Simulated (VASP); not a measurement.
# Driving VASP from ASE on SbPt, part 2 of 3

Do ASE scripts that read SbPt from different structure formats give one answer, and do several routes find one equilibrium volume? All runs use PBEsol. Left out of this account: 1 further run (self-consistent run: a reference on another mesh). The start is a cell from a database of measured crystal structures.

VASP 6.6.1; PBEsol; plane waves and PAW (Sb, Pt).

So far. Step 3 (Self-consistent run (PBEsol, through ASE), try 2): The energy lies +6.97 meV an atom from the first script, on another mesh.

The database entry behind the starting cell differs from later determinations by our own check (about 0.2 % short), so it need not match the best structure at ambient conditions.

### 4. Relaxing cell and atoms (PBEsol, through ASE)

Properties are meant for the cell that this level of theory prefers, so cell and atoms are relaxed first (ISIF = 3) until forces and stress are small; EDIFFG sets the threshold.

Input file run.py:

```python
import numpy as np
from ase.calculators.vasp import Vasp
from ase import Atoms

atoms = Atoms(['Sb', 'Sb', 'Pt', 'Pt'],
              cell=[[4.12, 0.0, 0.0], [-2.06, 3.56802466, 0.0], [0.0, 0.0, 5.47]],
              scaled_positions=[[0.33333333, 0.66666667, 0.25], [0.66666667, 0.33333333, 0.75], [0.0, 0.0, 0.0], [0.0, 0.0, 0.5]],
              pbc=True)

calc = Vasp(
    xc='pbesol',
    pp='PBE',
    prec='Accurate',
    encut=400,
    ediff=1e-06,
    nelm=100,
    ismear=-1,
    sigma=0.05,
    lreal=False,
    algo='Normal',
    nbands=21,
    lasph=True,
    lorbit=11,
    lwave=False,
    lcharg=False,
    kpar=4,
    ibrion=2,
    nsw=60,
    isif=3,
    ediffg=-0.01,
    pp_version='64',
    setups={'Sb': '', 'Pt': ''},
    kpts=(9, 9, 6),
    gamma=True,
    txt='vasp.out',
)
atoms.calc = calc

print("energy (eV):", round(atoms.get_potential_energy(), 6))
print("Fermi level (eV):", round(calc.get_fermi_level(), 4))
print("forces (eV/A):")
print(np.round(atoms.get_forces(), 4))
print("stress (GPa, Voigt, tension positive):", np.round(atoms.get_stress() * 160.21766, 3))
print("cell (A, degrees):", np.round(atoms.cell.cellpar(), 4))
print("volume (A^3):", round(atoms.get_volume(), 4))
print("positions:")
print(np.round(atoms.get_scaled_positions(), 5))
```

The projector-augmented-wave data sets are Sb and Pt (PBE family, release 64).

Run with:

```sh
$ export ASE_VASP_COMMAND="mpirun -np 4 vasp_std"
$ python run.py
```

Output:

```text
energy (eV): -24.744871
Fermi level (eV): 9.774
forces (eV/A):
[[ 0.  0. -0.]
 [-0. -0.  0.]
 [-0. -0.  0.]
 [-0.  0.  0.]]
stress (GPa, Voigt, tension positive): [-0.033 -0.033 -0.024 -0.     0.     0.   ]
cell (A, degrees): [  4.1643   4.1643   5.4742  90.      90.     120.    ]
volume (A^3): 82.2129
positions:
[[0.33333 0.66667 0.25   ]
 [0.66667 0.33333 0.75   ]
 [0.      0.      0.     ]
 [0.      0.      0.5    ]]
```

Elapsed: 26 s, on 4 MPI ranks of Intel Xeon 6975P-C (Granite Rapids), shared host; peak memory 0.81 GiB; 96 s of CPU time.

The INCAR that ASE wrote:

```
ENCUT = 400.000000
SIGMA = 0.050000
EDIFF = 1.00e-06
EDIFFG = -1.00e-02
ALGO = Normal
GGA = PS
PREC = Accurate
IBRION = 2
ISIF = 3
ISMEAR = -1
KPAR = 4
LORBIT = 11
NBANDS = 21
NELM = 100
NSW = 60
LASPH = .TRUE.
LCHARG = .FALSE.
LWAVE = .FALSE.
LREAL = .FALSE.
```

The KPOINTS that ASE wrote:

```
KPOINTS created by Atomic Simulation Environment
0
Gamma
9 9 6
0 0 0
```

VASP's own log, vasp.out:

```text
[... set-up lines as in an earlier step ...]
 entering main loop
       N       E                     dE             d eps       ncg     rms          rms(c)
DAV:   1     0.143578081599E+03    0.14358E+03   -0.10818E+04  2048   0.100E+03
DAV:   2    -0.186609786689E+02   -0.16224E+03   -0.15224E+03  2358   0.220E+02
DAV:   3    -0.253106362432E+02   -0.66497E+01   -0.64562E+01  2425   0.471E+01
DAV:   4    -0.253992585379E+02   -0.88622E-01   -0.88452E-01  2251   0.580E+00
DAV:   5    -0.254007144940E+02   -0.14560E-02   -0.14558E-02  2418   0.777E-01    0.141E+01
DAV:   6    -0.248732005256E+02    0.52751E+00   -0.22188E+00  2216   0.116E+01    0.713E+00
DAV:   7    -0.247652383795E+02    0.10796E+00   -0.25567E-01  2141   0.406E+00    0.375E+00
DAV:   8    -0.247324244953E+02    0.32814E-01   -0.80817E-02  2201   0.215E+00    0.335E-01
DAV:   9    -0.247320929915E+02    0.33150E-03   -0.25293E-03  2254   0.325E-01    0.197E-01
DAV:  10    -0.247320110531E+02    0.81938E-04   -0.76739E-04  2131   0.180E-01    0.467E-02
DAV:  11    -0.247320026578E+02    0.83953E-05   -0.27687E-05  2387   0.402E-02    0.184E-02
DAV:  12    -0.247320038328E+02   -0.11750E-05   -0.32290E-06  2098   0.119E-02    0.675E-03
DAV:  13    -0.247320033246E+02    0.50817E-06   -0.26472E-07  1198   0.346E-03
   1 F= -.24732003E+02 E0= -.24724652E+02  d E =-.247320E+02
 curvature:   0.00 expect dE= 0.000E+00 dE for cont linesearch  0.000E+00
 trial: gam= 0.00000 g(F)=  0.223E-45 g(S)=  0.103E+00 ort = 0.000E+00 (trialstep = 0.100E+01)
 search vector abs. value=  0.103E+00
 bond charge predicted
       N       E                     dE             d eps       ncg     rms          rms(c)
DAV:   1    -0.257258908636E+02   -0.99389E+00   -0.16412E+01  2121   0.322E+01    0.652E+00
DAV:   2    -0.248104493945E+02    0.91544E+00   -0.47918E+00  2101   0.183E+01    0.346E+00
DAV:   3    -0.247173576395E+02    0.93092E-01   -0.27899E-01  2109   0.413E+00    0.179E+00
DAV:   4    -0.247003899536E+02    0.16968E-01   -0.55011E-02  2135   0.104E+00    0.584E-01
DAV:   5    -0.247002501916E+02    0.13976E-03   -0.60785E-03  2310   0.546E-01    0.283E-01
DAV:   6    -0.247002816464E+02   -0.31455E-04   -0.13312E-03  2189   0.284E-01    0.473E-02
DAV:   7    -0.247002415711E+02    0.40075E-04   -0.87087E-05  2136   0.786E-02    0.230E-02
DAV:   8    -0.247002422570E+02   -0.68592E-06   -0.20015E-05  2244   0.225E-02    0.525E-03
DAV:   9    -0.247002419238E+02    0.33322E-06   -0.79926E-07  1158   0.580E-03
   2 F= -.24700242E+02 E0= -.24693139E+02  d E =0.317614E-01
[...]
3 F= -.24750644E+02 E0= -.24743563E+02  d E =-.186411E-01
[...]
4 F= -.24750645E+02 E0= -.24743560E+02  d E =-.186420E-01
[...]
5 F= -.24751850E+02 E0= -.24744729E+02  d E =-.120450E-02
 trial-energy change:   -0.001204  1 .order   -0.001193   -0.001768   -0.000618
 step:   1.3048(harm=  1.3428)  dis= 0.00000  next Energy=   -24.752004 (dE=-0.136E-02)
 bond charge predicted
       N       E                     dE             d eps       ncg     rms          rms(c)
DAV:   1    -0.247527216155E+02   -0.87164E-03   -0.36327E-02  2116   0.123E+00    0.147E-01
DAV:   2    -0.247521411267E+02    0.58049E-03   -0.10763E-03  2241   0.249E-01    0.638E-02
DAV:   3    -0.247520296101E+02    0.11152E-03   -0.20213E-04  2307   0.108E-01    0.265E-02
DAV:   4    -0.247520063791E+02    0.23231E-04   -0.48864E-05  2259   0.451E-02    0.124E-02
DAV:   5    -0.247520064632E+02   -0.84114E-07   -0.28018E-06  1956   0.106E-02
   6 F= -.24752006E+02 E0= -.24744871E+02  d E =-.136112E-02
 curvature:  -0.68 expect dE=-0.602E-05 dE for cont linesearch -0.144E-06
 trial: gam= 0.00121 g(F)=  0.136E-43 g(S)=  0.890E-05 ort = 0.209E-04 (trialstep = 0.959E+00)
 search vector abs. value=  0.895E-05
 reached required accuracy - stopping structural energy minimisation
```

OUTCAR, selected parts (step 4):

```text
 Found     48 irreducible k-points:

   NELECT =      30.0000    total number of electrons

 E-fermi :   9.7740

 k-point     1 :       0.0000    0.0000    0.0000
  band No.  band energies     occupation
    ...
     10       6.2602      2.00000
     11       7.7002      2.00000
     12       7.7002      2.00000
     13       9.6818      1.72718
     14       9.6818      1.72717
     15      10.5892      0.00000
     16      12.1224      0.00000
     17      12.1320      0.00000
     18      13.3192      0.00000
     19      13.3192      0.00000
    ...

 k-point     2 :       0.1111   -0.0000    0.0000
  band No.  band energies     occupation
    ...
     10       6.3120      2.00000
     11       7.6763      2.00000
     12       7.7010      2.00000
     13       8.7367      2.00000
     14       9.4420      1.99739
     15      10.4821      0.00000
     16      11.6948      0.00000
     17      12.2777      0.00000
     18      13.1820      0.00000
     19      13.5643      0.00000
    ...

  Total        0.0170903      0.0170903      0.0123841      0.0000000      0.0000000     -0.0000000
  in kB        0.3330583      0.3330583      0.2413437      0.0000000      0.0000000     -0.0000000
  external PRESSURE =       0.3024868 kB  Pullay stress =       0.0000000 kB

  energy-cutoff  :      400.00
  volume of cell :       82.21
      direct lattice vectors                 reciprocal lattice vectors
     4.164329656 -0.000000000  0.000000000     0.240134687  0.138641827  0.000000000
    -2.082164828  3.606415268 -0.000000000     0.000000000  0.277283653  0.000000000
    -0.000000000 -0.000000000  5.474181610    -0.000000000  0.000000000  0.182675708

 POSITION                                       TOTAL-FORCE (eV/Angst)
 -----------------------------------------------------------------------------------
     -0.00000      2.40428      1.36855         0.000000      0.000000     -0.000000
      2.08216      1.20214      4.10564        -0.000000     -0.000000      0.000000
      0.00000      0.00000      0.00000        -0.000000     -0.000000      0.000000
     -0.00000     -0.00000      2.73709        -0.000000      0.000000      0.000000
 -----------------------------------------------------------------------------------
    total drift:                               -0.000002      0.000001      0.000000

  FREE ENERGIE OF THE ION-ELECTRON SYSTEM (eV)
  ---------------------------------------------------
  free  energy   TOTEN  =       -24.7520064632 eV

  energy  without entropy=      -24.7377354043  energy(sigma->0) =      -24.74487093

 reached required accuracy - stopping structural energy minimisation

 total charge
# of ion       s       p       d       tot
------------------------------------------
    1        1.154   1.140   0.076   2.370
    2        1.154   1.140   0.076   2.370
    3        0.673   0.567   8.187   9.427
    4        0.673   0.567   8.187   9.427
--------------------------------------------------
tot          3.655   3.413  16.525  23.593

[... 6 parts as in an earlier step ...]

[... 7 further parts left out ...]
```

The run keeps the 24 symmetry operations of its start, so it cannot find a distortion of lower symmetry.

The steps of the relaxation:

```tsv
step	energy less that of the first step (eV)	largest force (eV/Å)	pressure (GPa)	volume (Å³)
1	0.0000	0.0000	3.33	80.41
2	0.0318	0.0000	-5.00	85.37
3	-0.0186	0.0000	-0.10	82.24
4	-0.0186	0.0000	-0.04	82.20
5	-0.0198	0.0000	0.02	82.21
6	-0.0200	0.0000	0.03	82.21
```

```tsv
conventional cell, symmetrised	before	after	change
a (Å)	4.120	4.164	+1.1 %
b (Å)	4.120	4.164	+1.1 %
c (Å)	5.470	5.474	+0.1 %
volume (Å³/atom)	20.10	20.55	+2.2 %
```

Final coordinates:

```xyz
4
Lattice="4.1643 0.0000 0.0000 -2.0822 3.6064 0.0000 0.0000 0.0000 5.4742" Properties=species:S:1:pos:R:3 pbc="T T T"
Sb    0.0000    2.4043    1.3685
Sb    2.0822    1.2021    4.1056
Pt    0.0000    0.0000    0.0000
Pt    0.0000    0.0000    2.7371
```

Numbers from this step:

- irreducible k-points: 48
- free energy (TOTEN): -24.75 eV
- energy at zero smearing: -24.74 eV
- Fermi energy: 9.774 eV
- pressure: 0.03025 GPa
- SCF cycles over all ionic steps: 45

It ends with forces that vanish by symmetry and a pressure of 0.03 GPa.

### 5. Equation of state by an ASE loop (PBEsol)

An ASE loop scales the volume and fits the energies, which gives the bulk modulus from energies alone.

Input file run.py:

```python
import numpy as np
from ase.calculators.vasp import Vasp
from ase.io import read
from ase.eos import EquationOfState
from ase.units import GPa

atoms = read('SbPt.cif')

calc = Vasp(
    xc='pbesol',
    pp='PBE',
    prec='Accurate',
    encut=400,
    ediff=1e-06,
    nelm=100,
    ismear=-1,
    sigma=0.05,
    lreal=False,
    algo='Normal',
    nbands=21,
    lasph=True,
    lorbit=11,
    lwave=False,
    lcharg=False,
    kpar=4,
    isif=2,
    pp_version='64',
    setups={'Sb': '', 'Pt': ''},
    kpts=(9, 9, 6),
    gamma=True,
    txt='vasp.out',
)
atoms.calc = calc

cell, volumes, energies = atoms.get_cell(), [], []
for x in [0.94, 0.96, 0.98, 1.0, 1.02, 1.04, 1.06]:
    atoms.set_cell(cell * x ** (1 / 3), scale_atoms=True)
    volumes.append(atoms.get_volume())
    energies.append(atoms.get_potential_energy())
    print(f"{x:.2f}  V = {volumes[-1]:.4f} A^3  E = {energies[-1]:.6f} eV")
v0, e0, b0 = EquationOfState(volumes, energies, eos="birchmurnaghan").fit()
print(f"V0 = {v0:.4f} A^3  E0 = {e0:.6f} eV  B0 = {b0 / GPa:.2f} GPa")
```

Input file SbPt.cif:

```cif
data_SbPt
_cell_length_a 4.12000000
_cell_length_b 4.12000000
_cell_length_c 5.47000000
_cell_angle_alpha 90.00000000
_cell_angle_beta 90.00000000
_cell_angle_gamma 120.00000000
_space_group_name_H-M_alt 'P1'
_space_group_name_Hall 'P 1'
_space_group_IT_number 1
loop_
_space_group_symop_operation_xyz
'x,y,z'
loop_
_atom_site_label
_atom_site_type_symbol
_atom_site_symmetry_multiplicity
_atom_site_Wyckoff_symbol
_atom_site_fract_x
_atom_site_fract_y
_atom_site_fract_z
_atom_site_occupancy
Sb1 Sb 1 a 0.3333333333 0.6666666667 0.2500000000 1
Sb2 Sb 1 a 0.6666666667 0.3333333333 0.7500000000 1
Pt1 Pt 1 a 0.0000000000 0.0000000000 0.0000000000 1
Pt2 Pt 1 a 0.0000000000 0.0000000000 0.5000000000 1
```

Output:

```text
0.94  V = 75.5858 A^3  E = -24.459758 eV
0.96  V = 77.1940 A^3  E = -24.586852 eV
0.98  V = 78.8022 A^3  E = -24.673739 eV
1.00  V = 80.4104 A^3  E = -24.724652 eV
1.02  V = 82.0186 A^3  E = -24.743289 eV
1.04  V = 83.6268 A^3  E = -24.733094 eV
1.06  V = 85.2351 A^3  E = -24.697191 eV
V0 = 82.2282 A^3  E0 = -24.743527 eV  B0 = 144.56 GPa
```

Wall time 48 s (4 MPI ranks); peak memory 0.78 GiB; 2.9 min of CPU time.

ASE turned this into the INCAR:

```
ENCUT = 400.000000
SIGMA = 0.050000
EDIFF = 1.00e-06
ALGO = Normal
GGA = PS
PREC = Accurate
ISIF = 2
ISMEAR = -1
KPAR = 4
LORBIT = 11
NBANDS = 21
NELM = 100
LASPH = .TRUE.
LCHARG = .FALSE.
LWAVE = .FALSE.
LREAL = .FALSE.
```

The KPOINTS that ASE wrote:

```
KPOINTS created by Atomic Simulation Environment
0
Gamma
9 9 6
0 0 0
```

vasp.out (the last of its runs):

```text
[banner, memory and clock lines left out]
running    4 mpi-ranks, on    1 nodes
 distrk:  each k-point on    1 cores,    4 groups
 distr:  one band on    1 cores,    1 groups

 POSCAR found type information on POSCAR SbPt
 POSCAR found :  2 types and       4 ions
 [... a notice as in an earlier step ...]

 LDA part: xc-table for (Slater+PW92), standard interpolation
 POSCAR, INCAR and KPOINTS ok, starting setup
 FFT: planning ... GRIDC
 FFT: planning ... GRID_SOFT
 FFT: planning ... GRID
 WAVECAR not read
 WARNING: random wavefunctions but no delay for mixing, default for NELMDL
 entering main loop
       N       E                     dE             d eps       ncg     rms          rms(c)
DAV:   1     0.137914368823E+03    0.13791E+03   -0.10719E+04  2040   0.998E+02
DAV:   2    -0.185092001880E+02   -0.15642E+03   -0.14626E+03  2353   0.213E+02
DAV:   3    -0.252514175495E+02   -0.67422E+01   -0.65593E+01  2448   0.463E+01
DAV:   4    -0.253445204848E+02   -0.93103E-01   -0.92955E-01  2240   0.581E+00
DAV:   5    -0.253459487093E+02   -0.14282E-02   -0.14281E-02  2413   0.767E-01    0.121E+01
DAV:   6    -0.248466900769E+02    0.49926E+00   -0.22715E+00  2201   0.116E+01    0.607E+00
DAV:   7    -0.247379902554E+02    0.10870E+00   -0.28089E-01  2116   0.421E+00    0.343E+00
DAV:   8    -0.247048428789E+02    0.33147E-01   -0.95230E-02  2196   0.221E+00    0.372E-01
DAV:   9    -0.247043861399E+02    0.45674E-03   -0.26271E-03  2242   0.331E-01    0.239E-01
DAV:  10    -0.247042289434E+02    0.15720E-03   -0.97626E-04  2166   0.192E-01    0.331E-02
DAV:  11    -0.247042254270E+02    0.35164E-05   -0.38882E-05  2388   0.464E-02    0.185E-02
DAV:  12    -0.247042275607E+02   -0.21338E-05   -0.39013E-06  2137   0.124E-02    0.985E-03
DAV:  13    -0.247042267305E+02    0.83020E-06   -0.31087E-07  1213   0.344E-03
   1 F= -.24704227E+02 E0= -.24697191E+02  d E =-.140725E-01
```

Parts of OUTCAR (step 5):

```text
   ENCUT  =  400.0 eV  29.40 Ry    5.42 a.u.   6.85  6.85  9.10*2*pi/ulx,y,z

   NELECT =      30.0000    total number of electrons

 E-fermi :   9.1703

 k-point     1 :       0.0000    0.0000    0.0000
  band No.  band energies     occupation
    ...
     10       5.8555      2.00000
     11       7.1816      2.00000
     12       7.1816      2.00000
     13       9.1750      0.95277
     14       9.1750      0.95277
     15       9.8690      0.00000
     16      11.4620      0.00000
     17      11.6485      0.00000
     18      12.4873      0.00000
     19      12.6467      0.00000
    ...

  Total       -2.2624727     -2.2624727     -3.1108315     -0.0000000      0.0000000      0.0000000
  in kB      -42.5280693    -42.5280693    -58.4748096     -0.0000000      0.0000000      0.0000000
  external PRESSURE =     -47.8436494 kB  Pullay stress =       0.0000000 kB

 POSITION                                       TOTAL-FORCE (eV/Angst)
 -----------------------------------------------------------------------------------
     -0.00000      2.42534      1.39432         0.000000      0.000000      0.000000
      2.10040      1.21267      4.18296        -0.000000      0.000000      0.000000
      0.00000      0.00000      0.00000        -0.000000      0.000000      0.000000
      0.00000      0.00000      2.78864        -0.000000      0.000000      0.000000
 -----------------------------------------------------------------------------------
    total drift:                                0.000000     -0.000000      0.000000

  FREE ENERGIE OF THE ION-ELECTRON SYSTEM (eV)
  ---------------------------------------------------
  free  energy   TOTEN  =       -24.7042267305 eV

  energy  without entropy=      -24.6901542732  energy(sigma->0) =      -24.69719050

[... 5 parts as in an earlier step ...]

[... 11 further parts left out ...]
```

This step gave:

* bulk modulus: 144.6 GPa
* equilibrium volume of the fit: 20.56 Å³/atom

The fitted volume lies +0.02 % from the relaxed one.

[end of part 2 of 3]

[Lines on the potential files, build, host, timing and source positions are cut from VASP's logs without a mark.]

[Logs are printed without paths, hosts, clocks, repeated set-up lines and the standing remarks that a program may print on its own settings, such as how far it seeks lower states.]

[Hosts, paths, dates, database ids (printed as entryN), source tags and the programs' standing remarks are cut or masked in the printed files.]

[A measured line is paired with the nearest computed mode of its activity, which favours agreement.]

[In band tables of VASP the shares of atoms and orbitals are scaled to a sum of 1 inside the atoms' spheres.]
